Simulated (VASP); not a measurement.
Computed with PBEsol GGA, VASP's PBE PAW potentials (set 64) (plane waves; VASP 6.6.1).

A VASP calculation is set up with these files.

### POSCAR
```
BaGe3Pt
1
   -2.2818000000     2.2818000000     5.1170500000
    2.2818000000    -2.2818000000     5.1170500000
    2.2818000000     2.2818000000    -5.1170500000
Ba Pt Ge
1 1 3
Direct
 -0.0156480000   0.0020920000  -0.0092070000
  0.6565730000   0.6595380000   0.0132080000
  0.3952890000   0.3994220000  -0.0016530000
  0.7508780000   0.2486780000   0.4951730000
  0.2686080000   0.7459700000   0.5024790000
```

**KPOINTS**
```
K-points
0
G
  6 6 6
```

### INCAR
```
SYSTEM  =  BaGe3Pt
ISMEAR  =  -1   ! Fermi-Dirac
LMAXMIX  =  6   ! l cut-off of mixed one-centre charges
LREAL  =  F   ! projection in real space or not
EDIFF  =  1E-6
SIGMA  =  0.05
GGA  =  PS   ! PBEsol
PREC  =  Accurate
LASPH  =  T   ! aspherical one-centre terms
ENCUT  =  300   ! plane-wave cut-off (eV)
LCHARG  =  F
ISIF  =  2
LWAVE  =  F
ALGO  =  Normal   ! blocked Davidson
NELM  =  100
```

POTCAR, in this order: Ba_sv Pt Ge_d (PBE.64 set). Program: vasp_std.

Question: What will the output report for the number of irreducible k-points (NKPTS), largest plane-wave count, number of space-group operations, FFT grid (NGX, NGY, NGZ)?

Answer: 
The number of irreducible k-points (NKPTS) is 112 and the largest plane-wave count is 1299. The number of space-group operations is 1 and the FFT grid (NGX, NGY, NGZ) is 36 × 36 × 36.

The structure comes from a measured BaGe3Pt entry of the Crystallography Open Database, whose conditions weren't checked. The cell was not relaxed at this level, atoms are displaced from their ideal sites.
